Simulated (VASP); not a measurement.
# SiGe (P1) in VASP: single point with PBEsol

Aim: the single point of SiGe with PBEsol.

Everything below comes from runs of VASP 6.6.1. Logs are shortened: lines on timing, memory, paths and dates and some standing lists are left out, and cuts for length are marked.

## (1) The cell of the first run

The typed cell holds 4 atoms: a = 6.799 Å, b = 6.799 Å, c = 6.799 Å, α = 33.56°, β = 33.56°, γ = 33.56°.

## (2) Single point, PBEsol

Contents of INCAR:

```
ALGO = Normal
EDIFF = 1E-6
ENCUT = 410
GGA = PS
GGA_COMPAT = F
ISIF = 2
ISMEAR = -1
LASPH = T
LCHARG = F
LREAL = F
LWAVE = F
NBANDS = 26
NELM = 120
PREC = Accurate
SIGMA = 0.069
```

Contents of KPOINTS:

```
k-points
0
Gamma
  4 4 4
```

Contents of POSCAR:

```
SiGe
1.0
    1.9627184941      1.1331760509      6.4105976082
   -1.9627184941      1.1331760509      6.4105976082
    0.0000000000     -2.2663521018      6.4105976082
Si Ge
2 2
Direct
    0.1898285856      0.1962130978      0.1807076623
    0.7945311621      0.8297990827      0.8048396940
    0.6790316769      0.6804144529      0.6929835817
    0.3270160196      0.3095270113      0.3126051409
```

Potentials or basis: VASP PAW PBE potentials, release 64 (Si, Ge_d).

The run is started by

```
> cat potpaw_PBE.64/Si/POTCAR potpaw_PBE.64/Ge_d/POTCAR > POTCAR
> mpirun -np 1 vasp_std > vasp.out
```

OUTCAR:

```text
EDIFF = 1E-6
   ENCUT = 410
   GGA = PS
   ISIF = 2
   ISMEAR = -1
   LASPH = T
   LREAL = F
   NELM = 120
   PREC = Accurate

 ion  position               nearest neighbor table
   1  0.190  0.196  0.181-   2 2.38   2 2.44   4 2.45   2 2.47
   2  0.795  0.830  0.805-   1 2.38   3 2.42   1 2.44   1 2.47
   3  0.679  0.680  0.693-   4 2.32   4 2.35   4 2.41   2 2.42
   4  0.327  0.310  0.313-   3 2.32   3 2.35   3 2.41   1 2.45

  LATTYP: Found a trigonal (rhomboedric) cell.
 ALAT       =     6.7994200888
 COS(alpha) =     0.8333511669

  Lattice vectors:

 A1 = (   1.9627184941,   1.1331760509,   6.4105976082)
 A2 = (  -1.9627184941,   1.1331760509,   6.4105976082)
 A3 = (   0.0000000000,  -2.2663521018,   6.4105976082)

Analysis of symmetry for initial positions (statically):
=====================================================================
 Subroutine PRICEL returns:
 Original cell was already a primitive cell.

 Routine SETGRP: Setting up the symmetry group for a
 trigonal (rhombohedral) supercell.

 Subroutine GETGRP returns: Found  1 space group operations
 (whereof  1 operations were pure point group operations)
 out of a pool of 12 trial point group operations.

The static configuration has the point symmetry C_1 .

Analysis of symmetry for dynamics (positions and initial velocities):
=====================================================================
 Subroutine PRICEL returns:
 Original cell was already a primitive cell.

 Routine SETGRP: Setting up the symmetry group for a
 trigonal (rhombohedral) supercell.

 Subroutine GETGRP returns: Found  1 space group operations
 (whereof  1 operations were pure point group operations)
 out of a pool of 12 trial point group operations.

The dynamic configuration has the point symmetry C_1 .

 Subroutine INISYM returns: Found  1 space group operations
 (whereof  1 operations are pure point group operations),
 and found     1 'primitive' translations

----------------------------------------------------------------------------------------

                                     Primitive cell

  volume of cell :      85.5471

  direct lattice vectors                    reciprocal lattice vectors
     1.962718494  1.133176051  6.410597608     0.254748708  0.147079235  0.051997232
    -1.962718494  1.133176051  6.410597608    -0.254748708  0.147079235  0.051997232
     0.000000000 -2.266352102  6.410597608     0.000000000 -0.294158470  0.051997232

  length of vectors
     6.799420089  6.799420089  6.799420089     0.298718794  0.298718794  0.298718794

  position of ions in fractional coordinates (direct lattice)
     0.189828586  0.196213098  0.180707662
     0.794531162  0.829799083  0.804839694
     0.679031677  0.680414453  0.692983582
     0.327016020  0.309527011  0.312605141

  ion indices of the primitive-cell ions
   primitive index   ion index
                 1           1
                 2           2
                 3           3
                 4           4

----------------------------------------------------------------------------------------

 KPOINTS: k-points

Automatic generation of k-mesh.
 Grid dimensions read from file:
 generate k-points for:    4    4    4

 Generating k-lattice:

  Cartesian coordinates                     Fractional coordinates (reciprocal lattice)
     0.063687177  0.036769809  0.012999308     0.250000000 -0.000000000  0.000000000
    -0.063687177  0.036769809  0.012999308    -0.000000000  0.250000000  0.000000000
     0.000000000 -0.073539617  0.012999308     0.000000000  0.000000000  0.250000000

  Length of vectors
     0.074679698  0.074679698  0.074679698

  Shift w.r.t. Gamma in fractional coordinates (k-lattice)
     0.000000000  0.000000000  0.000000000

 Subroutine IBZKPT returns following result:
 ===========================================

 Found     36 irreducible k-points:

 Following reciprocal coordinates:
            Coordinates               Weight
  0.000000  0.000000  0.000000      1.000000
  0.250000  0.000000 -0.000000      2.000000
  0.000000  0.250000 -0.000000      2.000000
 -0.000000 -0.000000  0.250000      2.000000
  0.500000  0.000000 -0.000000      1.000000
  0.000000  0.500000 -0.000000      1.000000
[... 16 lines left out ...]
  0.250000  0.250000  0.250000      2.000000
  0.500000  0.250000  0.250000      2.000000
 [... further k-points ...]
   k-points           NKPTS =     36   k-points in BZ     NKDIM =     36   number of bands    NBANDS=     26
   number of dos      NEDOS =    301   number of ions     NIONS =      4
   total plane-waves  NPLWV = 110592
   dimension x,y,z NGX =    48 NGY =   48 NGZ =   48
   dimension x,y,z NGXF=    96 NGYF=   96 NGZF=   96
   ions per type =               2   2
   NGX,Y,Z   is equivalent  to a cutoff of  11.74, 11.74, 11.74 a.u.
   NGXF,Y,Z  is equivalent  to a cutoff of  23.47, 23.47, 23.47 a.u.
 SYSTEM =  unknown system
   PREC   = accura    normal or accurate (medium, high low for compatibility)
   ISTART =      0    job   : 0-new  1-cont  2-samecut
   ICHARG =      2    charge: 1-file 2-atom 10-const
   ISPIN  =      1    spin polarized calculation?
   LNONCOLLINEAR =      F non collinear calculations
   LSORBIT =      F    spin-orbit coupling
   LASPH  =      T    aspherical Exc in radial PAW
   ENCUT  =  410.0 eV  30.13 Ry    5.49 a.u.  11.23 11.23 11.23*2*pi/ulx,y,z
   NELM   =    120;   NELMIN=  2; NELMDL= -5     # of ELM steps
   EDIFF  = 0.1E-05   stopping-criterion for ELM
   LREAL  =      F    real-space projection
   EDIFFG = 0.1E-04   stopping-criterion for IOM
   NSW    =      0    number of steps for IOM
   IBRION =     -1    ionic relax: 0-MD 1-quasi-New 2-CG
   NFREE  =      0    steps in history (QN), initial steepest desc. (CG)
   ISIF   =      2    stress and relaxation
   ISYM   =      2    0-nonsym 1-usesym 2-fastsym
   POTIM  = 0.5000    time-step for ionic-motion
   TEBEG  =    0.0;   TEEND  =   0.0 temperature during run
   PSTRESS=    0.0 pullay stress
   NELECT =      36.0000    total number of electrons
   NUPDOWN=      -1.0000    fix difference up-down
   EMIN   =  10.00;   EMAX   =-10.00  energy-range for DOS
   EFERMI =   0.00;   METHOD = LEGACY
   ISMEAR =    -1;   SIGMA  =   0.07  broadening in eV -4-tet -1-fermi 0-gaus
   EFERMI_NEDOS =   21; number of points for ismear=-14 and -15
   IALGO  =     38    algorithm
   IMIX   =      4    mixing-type and parameters
     AMIX     =   0.40;   BMIX     =  1.00
     AMIX_MAG =   1.60;   BMIX_MAG =  1.00
  volume/ion in A,a.u.               =      21.39       144.33
  Fermi-wavevector in a.u.,A,eV,Ry     =   1.226800  2.318317 20.477305  1.505039
  Thomas-Fermi vector in A             =   2.361788
   LORBIT       =      0    0 simple, 1 ext, 2 COOP (PROOUT), +10 PAW based schemes
   GGA     = PS    functional components
   LHFCALC =     F    Hartree Fock is set to
   AEXX    =    0.0000 exact exchange contribution
   IVDW    =     0    specifies the selected vdW correction
   LEPSILON=     F    determine dielectric tensor
   LRPA    =     F    only Hartree local field effects (RPA)
 non-spin polarized calculation
  energy-cutoff  :      410.00
  volume of cell :       85.55
 maximum number of plane-waves:      1665
 NGX is ok and might be reduce to    48
   NGX = 23   NGY = 23   NGZ = 23

 number of electron      35.9999987 magnetization

 Free energy of the ion-electron system (eV)
  ---------------------------------------------------
  ext. energy  EPLUGINS =         0.00000000
  ---------------------------------------------------
  free energy    TOTEN  =       -20.84250381 eV

  energy without entropy =      -20.83746408  energy(sigma->0) =      -20.83998394

 E-fermi :   5.5338     XC(G=0):  -9.8436

 val. band max:        5.5052469602   @ k =   0.0000   0.0000   0.0000
 cond. band min:       5.5808894769   @ k =   0.0000   0.0000   0.0000
 fundamental gap:      0.0756425166
 Fermi energy:         5.5338167530

 k-point     1 :       0.0000    0.0000    0.0000
  band No.  band energies     occupation
      1     -19.4862      2.00000
      2     -19.4599      2.00000
      3     -19.3967      2.00000
      4     -19.3917      2.00000
      5     -19.3492      2.00000
      6     -19.2655      2.00000
[... 18 lines left out ...]
     25       8.9182      0.00000
     26      12.1292      0.00000

 k-point     2 :       0.2500    0.0000   -0.0000
  band No.  band energies     occupation
      1     -19.5059      2.00000
      2     -19.4713      2.00000
      3     -19.3843      2.00000
      4     -19.3632      2.00000
      5     -19.3585      2.00000
      6     -19.2419      2.00000
[... 18 lines left out ...]
     25      10.9594      0.00000
     26      11.9025      0.00000

 k-point     3 :       0.0000    0.2500   -0.0000
  band No.  band energies     occupation
      1     -19.5126      2.00000
      2     -19.4818      2.00000
      3     -19.3960      2.00000
      4     -19.3504      2.00000
      5     -19.3460      2.00000
      6     -19.2500      2.00000
[... 18 lines left out ...]
     25      10.9476      0.00000
     26      12.1191      0.00000

 k-point     4 :      -0.0000   -0.0000    0.2500
  band No.  band energies     occupation
      1     -19.5103      2.00000
      2     -19.4912      2.00000
      3     -19.3999      2.00000
      4     -19.3455      2.00000
      5     -19.3394      2.00000
      6     -19.2547      2.00000
[... 18 lines left out ...]
     25      10.8491      0.00000
     26      12.0594      0.00000
[... 496 lines left out ...]
      1     -19.5164      2.00000
      2     -19.4516      2.00000
      3     -19.4313      2.00000
      4     -19.3541      2.00000
      5     -19.3434      2.00000
      6     -19.2261      2.00000
[... 18 lines left out ...]
     25      14.9253      0.00000
     26      15.1816      0.00000

 k-point    23 :       0.2500    0.2500    0.2500
  band No.  band energies     occupation
      1     -19.4862      2.00000
      2     -19.4599      2.00000
      3     -19.3965      2.00000
      4     -19.3915      2.00000
      5     -19.3491      2.00000
      6     -19.2653      2.00000
[... 18 lines left out ...]
     25       9.1715      0.00000
     26      12.5913      0.00000

 k-point    24 :       0.5000    0.2500    0.2500
  band No.  band energies     occupation
      1     -19.5059      2.00000
      2     -19.4713      2.00000
      3     -19.3843      2.00000
      4     -19.3632      2.00000
      5     -19.3586      2.00000
      6     -19.2419      2.00000
[... 18 lines left out ...]
     25      11.1325      0.00000
     26      11.2663      0.00000

 [... further k-points ...]

------------------------ aborting loop because EDIFF is reached ----------------------------------------

  FORCE on cell =-STRESS in cart. coord.  units (eV):
  Direction    XX          YY          ZZ          XY          YZ          ZX
  --------------------------------------------------------------------------------------
  -------------------------------------------------------------------------------------
  Total        0.5321733      1.4279456     -1.5324248     -0.1653165      0.2141309     -0.0504263
  in kB        9.9668640     26.7434286    -28.7001774     -3.0961482      4.0103731     -0.9444149
  external PRESSURE =       2.6700384 kB  Pullay stress =       0.0000000 kB

 VOLUME and BASIS-vectors are now :
 -----------------------------------------------------------------------------
  energy-cutoff  :      410.00
  volume of cell :       85.55
      direct lattice vectors                 reciprocal lattice vectors
     1.962718494  1.133176051  6.410597608     0.254748708  0.147079235  0.051997232
    -1.962718494  1.133176051  6.410597608    -0.254748708  0.147079235  0.051997232
     0.000000000 -2.266352102  6.410597608     0.000000000 -0.294158470  0.051997232

 POSITION                                       TOTAL-FORCE (eV/Angst)
 -----------------------------------------------------------------------------------
     -0.01253      0.02791      3.63320        -0.530322     -0.147771     -0.670211
     -0.06922      0.01660     15.57243         0.584790      0.119618      0.906946
     -0.00271     -0.03005     13.15730         0.462936      0.655078      1.213412
      0.03433      0.01284      6.08461        -0.517404     -0.626925     -1.450147
 -----------------------------------------------------------------------------------
    total drift:                               -0.000052     -0.000078      0.001311

  FREE ENERGIE OF THE ION-ELECTRON SYSTEM (eV)
  ---------------------------------------------------
  free  energy   TOTEN  =       -20.8425038110 eV

  energy  without entropy=      -20.8374640785  energy(sigma->0) =      -20.83998394
```

Run time: 1.9 min. Hardware: 1 thread of Intel Xeon 8481C, shared host; peak memory 0.32 GiB.

Results:

| Quantity | Value |
| --- | --- |
| Free energy | -20.8425 eV |
| Pressure | 0.3 GPa |
| Largest force | 1.662 eV/Å |
| Band gap on the k mesh | 0.08 eV |

Forces on the atoms (eV/Å):
```
Si  -0.530 -0.148 -0.670
Si   0.585  0.120  0.907
Ge   0.463  0.655  1.213
Ge  -0.517 -0.627 -1.450
```

Levels at points of the mesh, in eV from the valence-band top:
```tsv
k point	band 15	band 16	band 17	band 18	band 19	band 20	band 21	band 22
(0.00, 0.00, 0.00)	-1.49	-0.29	-0.15	0.00	0.08	1.77	2.17	2.29
(0.50, 0.00, 0.00)	-4.00	-3.59	-3.00	-2.14	0.93	1.33	3.84	4.49
(0.00, 0.50, 0.00)	-3.85	-3.76	-2.90	-2.27	1.05	1.17	3.90	4.40
(0.00, 0.00, 0.50)	-3.84	-3.75	-2.86	-2.22	1.14	1.21	3.87	4.31
(0.50, 0.50, 0.00)	-3.26	-3.16	-1.54	-1.42	0.36	0.45	0.71	3.22
(0.50, 0.00, 0.50)	-3.30	-3.13	-1.56	-1.43	0.28	0.49	0.69	3.14
(0.00, 0.50, 0.50)	-3.33	-3.19	-1.52	-1.37	0.22	0.47	0.77	3.17
(0.50, 0.50, 0.50)	-1.48	-1.07	-1.01	-0.65	0.40	1.53	2.96	3.24
```

Caveat: the k points lie up to 0.47 Å⁻¹ apart; the atoms stand as in a frame of molecular dynamics; semilocal functionals underestimate gaps, and a narrow one can read as zero; the PAW data sets were made with another functional, which shifts forces and pressure a little.
